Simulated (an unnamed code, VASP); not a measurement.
# Hf16Sb (Hf(0001)-c(4x2)-Sb, hcp site) in two plane-wave programs

One calculation is typed for both programs; each brings its own data sets. How far apart do they land? Of the first pair: The structure shown is the start of the unnamed-code relaxation below; VASP solves that cell, so the two are compared at the walk's first step.

Program: the unnamed code. Level of theory: plane waves, with VASP 6.6.1 beside it; PBE with D3(BJ). Results are calculated unless marked as measured.

**1. The starting structure**

The cell holds 17 atoms: 16 Hf and 1 Sb. Its edges and angles: a = 6.400 Å, b = 5.543 Å, c = 27.209 Å, α = 90.0°, β = 90.0°, γ = 90.0°. Vacuum lies along c.

**2. The unnamed code: relaxation, PBE with D3(BJ)**

The unnamed code runs on its default PAW (the set named soft_2) files.

The two programs are compared at the cell with which this relaxation starts, whose forces are those of its first step.

input.yaml

```yaml
crystal:
  lattice:
    - [6.4, 0.0, 0.0]
    - [0.0, 5.5425625842, 0.0]
    - [0.0, 0.0, 27.2090637575]
  atoms:
    - { symbol: Hf, position: [0.0, 0.33333333, 0.3123959014] }
    - { symbol: Hf, position: [0.25, 0.83333333, 0.3123959014] }
    - { symbol: Hf, position: [0.5, 0.33333333, 0.3123959014] }
    - { symbol: Hf, position: [0.75, 0.83333333, 0.3123959014] }
    - { symbol: Hf, position: [0.0, 0.0, 0.4054237256] }
    - { symbol: Hf, position: [0.25, 0.5, 0.4054237256] }
    - { symbol: Hf, position: [0.5, 0.0, 0.4054237256] }
    - { symbol: Hf, position: [0.75, 0.5, 0.4054237256] }
    - { symbol: Hf, position: [0.0, 0.33333333, 0.4984515499] }
    - { symbol: Hf, position: [0.25, 0.83333333, 0.4984515499] }
    - { symbol: Hf, position: [0.5, 0.33333333, 0.4984515499] }
    - { symbol: Hf, position: [0.75, 0.83333333, 0.4984515499] }
    - { symbol: Hf, position: [0.0, 0.0, 0.5914793741] }
    - { symbol: Hf, position: [0.25, 0.5, 0.5914793741] }
    - { symbol: Hf, position: [0.5, 0.0, 0.5914793741] }
    - { symbol: Hf, position: [0.75, 0.5, 0.5914793741] }
    - { symbol: Sb, position: [0.5, 0.3333333333, 0.6876040986] }
kpoints:
  mp_grid: { grid: [5, 5, 1] }
hamiltonian:
  xc: pbe
  dispersion: d3bj
scf:
  occupations: { method: fermi_dirac, width: 0.1 }
  convergence: { dr2_threshold: 1.0e-08 }
efield:
  axis: 3
  dipole_correction: true
  ramp_position: 0.97
  ramp_width: 0.06
relax:
  f_tol: 0.015
  max_steps: 90
  constraints: [{ sites: [0, 1, 2, 3, 4, 5, 6, 7] }]
output:
  write_potential: true
  write_density: true
  volumetric_format: npy
```

Started as:

```console
$ dft run input.yaml --threads 4 --pin off --max-ram 6144MiB --backend cpu --events-out ev --progress --plain --runs-dir out
```

Numbers of over 12 decimals in the logs are rounded to 6 here.

The log of the run:

```text
Engine: dft, x86_64-unknown-linux-gnu
Pseudopotentials: kind: paw
Pseudopotential: Hf, paw, valence charge 26, recommended cutoff 420 eV (normal), Hf.paw
Pseudopotential: Sb, paw, valence charge 15, recommended cutoff 420 eV (normal), Sb.paw
Functional definition: PBE
  parameter kappa = 0.804
  parameter beta = 0.066725
  exchange = pbe_x(kappa = kappa, mu = beta*pi^2/3)
  correlation = pbe_c(beta = beta)
Crystal: 17 atoms, lattice volume = 965.171 Å³
Basis set: ecut = 420 eV, 18901 PW (Γ), exchange–correlation on 90×80×384 points (8 copies of the dense FFT grid, shifted against one another)
Bands: 259, of which v1, the nominal top of the filled ones, is band 216 counted from 1 (215 counted from 0)
Symmetry: 2 space group operations
Space group: Pm (ITA 6), of the structure as read, at distance tolerance 9.9e-5 Å
k-points: 9 of 25 (time reversal used)
Non-local potential: Hf, projectors of the file, l = 0: 3, l = 1: 2, l = 2: 2, l = 3: 3
Non-local potential: Sb, projectors of the file, l = 0: 2, l = 1: 2, l = 2: 2, l = 3: 2
PAW form: soft (Blöchl's): semilocal exchange-correlation on the pseudo side does not see the compensation charge
PAW one-centre angular grid: Hf, 590 points (default); XC on 64 Gauss nodes
PAW one-centre angular grid: Sb, 590 points (default); XC on 64 Gauss nodes
Initial density: superposition of atomic densities (neutral atoms: chi_scale 0, normalization atom), corrected by the library's trained network
Initial wavefunctions: pseudopotential atomic-orbital guess
Functional: x = pbe(κ = 0.804, μ = 0.219515), c = pbe(β = 0.066725)
SCF iter   1: F=—  HF=-258025.776239 eV  |F-HF|=—  |Δ(HF+E_count)|=         —  Δρ=7.12e-3  dr2=1.23e1  ethr=1.77e-3  p=-0.130 e·Å  D=-2.43e-2 V/Å  ΔV_dip=0.66 eV  dr2_dipole=1.20e-1  V_vac-E_F(+/−)=5.14/4.48 eV  ⟨swp⟩=6.0  Hψ=7521  notcnv=0  defer=19
efield: sawtooth ramp at fractional position 0.9700 (set: `efield.ramp_position`, or a place that a band, a saddle search or an elastic batch's reference lends), width 0.0600; the density the first Hamiltonian is built on has a dipole p = -0.130 e·Å; the dipole correction subtracts the counter field D = -2.43e-2 V/Å, which shifts the + side's vacuum level by +0.66 eV against the − side's; the planar-averaged density in the ramp window peaks in size at 4.7e-5 e/Å³
preconditioner: auto → LDOS  [metal: Δε(μ)=0.017 eV  Ē_g=17.152 eV  σ=0.100 eV  W_gap=0.04  n_scr=228 (ndim 8)  ℏωp=23.9 eV  f_vac=0.545  D(μ)=21.23/eV (n_scr^D=126)  β→1.0]
SCF iter   2: F=—  HF=-258025.440072 eV  |F-HF|=—  |Δ(HF+E_count)|=   3.36e-1  Δρ=3.10e-3  dr2=1.12e0  ethr=1.77e-3  p=-0.020 e·Å  D=-3.77e-3 V/Å  ΔV_dip=0.10 eV  dr2_dipole=7.27e-2  V_vac-E_F(+/−)=4.43/4.33 eV  ⟨swp⟩=2.4  Hψ=2891  notcnv=0  defer=72
SCF iter   3: F=—  HF=-258025.383138 eV  |F-HF|=—  |Δ(HF+E_count)|=   5.69e-2  Δρ=9.83e-4  dr2=4.51e-2  ethr=2.60e-4  p=-0.070 e·Å  D=-1.32e-2 V/Å  ΔV_dip=0.36 eV  dr2_dipole=1.69e-5  V_vac-E_F(+/−)=4.73/4.37 eV  ⟨swp⟩=2.0  Hψ=3030  notcnv=0  defer=70
SCF iter   4: F=—  HF=-258025.376648 eV  |F-HF|=—  |Δ(HF+E_count)|=   6.49e-3  Δρ=2.74e-4  dr2=1.01e-3  ethr=1.05e-5  p=-0.067 e·Å  D=-1.26e-2 V/Å  ΔV_dip=0.34 eV  dr2_dipole=5.80e-5  V_vac-E_F(+/−)=4.70/4.36 eV  ⟨swp⟩=2.0  Hψ=4136  notcnv=0  defer=70
SCF iter   5: F=—  HF=-258025.376702 eV  |F-HF|=—  |Δ(HF+E_count)|=   5.42e-5  Δρ=9.32e-5  dr2=1.34e-4  ethr=2.35e-7  p=-0.066 e·Å  D=-1.23e-2 V/Å  ΔV_dip=0.33 eV  dr2_dipole=7.37e-6  V_vac-E_F(+/−)=4.69/4.36 eV  ⟨swp⟩=2.0  Hψ=4147  notcnv=0  defer=70
SCF iter   6: F=—  HF=-258025.376761 eV  |F-HF|=—  |Δ(HF+E_count)|=   5.85e-5  Δρ=3.62e-5  dr2=1.81e-5  ethr=3.10e-8  p=-0.066 e·Å  D=-1.25e-2 V/Å  ΔV_dip=0.34 eV  dr2_dipole=1.26e-6  V_vac-E_F(+/−)=4.69/4.35 eV  ⟨swp⟩=2.1  Hψ=4492  notcnv=0  defer=70
SCF iter   7: F=—  HF=-258025.376911 eV  |F-HF|=—  |Δ(HF+E_count)|=   1.50e-4  Δρ=1.44e-5  dr2=5.04e-6  ethr=4.20e-9  p=-0.066 e·Å  D=-1.25e-2 V/Å  ΔV_dip=0.34 eV  dr2_dipole=4.79e-7  V_vac-E_F(+/−)=4.69/4.35 eV  ⟨swp⟩=2.0  Hψ=4280  notcnv=0  defer=70
SCF iter   8: F=—  HF=-258025.376912 eV  |F-HF|=—  |Δ(HF+E_count)|=   8.52e-7  Δρ=5.11e-6  dr2=3.85e-7  ethr=1.17e-9  p=-0.066 e·Å  D=-1.25e-2 V/Å  ΔV_dip=0.34 eV  dr2_dipole=2.94e-9  V_vac-E_F(+/−)=4.69/4.35 eV  ⟨swp⟩=2.0  Hψ=4230  notcnv=0  defer=70
SCF iter   9: F=—  HF=-258025.376912 eV  |F-HF|=—  |Δ(HF+E_count)|=   2.36e-7  Δρ=1.93e-6  dr2=4.42e-8  ethr=8.92e-11  p=-0.066 e·Å  D=-1.25e-2 V/Å  ΔV_dip=0.34 eV  dr2_dipole=2.04e-13  V_vac-E_F(+/−)=4.69/4.35 eV  ⟨swp⟩=2.2  Hψ=4186  notcnv=0  defer=70
SCF iter  10: F=-258025.376912 eV  HF=-258025.376912 eV  |F-HF|=3.27e-8  |Δ(HF+E_count)|=   9.13e-8  Δρ=8.15e-7  dr2=7.40e-9  ethr=2.32e-12  p=-0.066 e·Å  D=-1.25e-2 V/Å  ΔV_dip=0.34 eV  dr2_dipole=4.28e-11  V_vac-E_F(+/−)=4.69/4.35 eV  ⟨swp⟩=10.9  Hψ=19962  notcnv=0
SCF 1 converged in 10 iterations: F = -258025.376912 eV  dr2 = 7.40e-9
[...]
k-point 2: bands = [... 212 lower, 4.8275, 4.9566, 5.0990, 5.2345, 5.3071, 5.3479, 5.4528, 5.6491, ... 39 higher]
  k-point 8: bands = [... 212 lower, 4.4366, 4.5770, 4.6945, 4.8375, 4.8755, 4.9738, 5.3056, 5.3548, ... 39 higher]
--- Relaxed structure (8 steps of the walk, 8 accepted, 0 SCFs on fresh bases) ---
  F+E_penalty+E_count = -258025.99232349 eV   max|allowed force component| = 6.630e-3 eV/Å
  atoms:
    - { symbol: Hf, position: [0.0, 0.33333333, 0.3123959014] }
    - { symbol: Hf, position: [0.25, 0.83333333, 0.3123959014] }
    - { symbol: Hf, position: [0.5, 0.33333333, 0.3123959014] }
    - { symbol: Hf, position: [0.750000, 0.83333333, 0.3123959014] }
    - { symbol: Hf, position: [0.0, 0.0, 0.4054237256] }
    - { symbol: Hf, position: [0.25, 0.5, 0.4054237256] }
    - { symbol: Hf, position: [0.5, 0.0, 0.4054237256] }
    - { symbol: Hf, position: [0.750000, 0.5, 0.4054237256] }
    - { symbol: Hf, position: [0.0, 0.326003, 0.500614] }
    - { symbol: Hf, position: [0.244816, 0.835286, 0.500098] }
    - { symbol: Hf, position: [0.5, 0.338489, 0.499113] }
    - { symbol: Hf, position: [0.755184, 0.835286, 0.500098] }
    - { symbol: Hf, position: [0.0, -0.00320854, 0.589861] }
    - { symbol: Hf, position: [0.252261, 0.500105, 0.588473] }
    - { symbol: Hf, position: [0.5, -0.000383028, 0.587115] }
    - { symbol: Hf, position: [0.747739, 0.500105, 0.588473] }
    - { symbol: Sb, position: [0.5, 0.322285, 0.670800] }
```

Run time: 14 min. Hardware: 4 threads of Intel Xeon Platinum 8259CL at 2.50GHz (Skylake/Cascade Lake), shared host; peak memory 5.2 GiB.

In the SCF lines HF is the Harris–Foulkes energy and dr2 the Hartree energy of the density residual, in eV; the loop may stop once dr2 is under the threshold and the program's other checks hold. Hψ counts applications of the Hamiltonian.

[end of part 1 of 3]

[Lines on the potential files, build, host, timing and source positions are cut from VASP's logs without a mark.]

[Logs are printed without paths, hosts, clocks, repeated set-up lines and the standing remarks that a program may print on its own settings, such as how far it seeks lower states.]

[Hosts, paths, dates, database ids (printed as entryN), source tags and the programs' standing remarks are cut or masked in the printed files.]

[VASP runs that did not converge can be left out without a line of their own.]
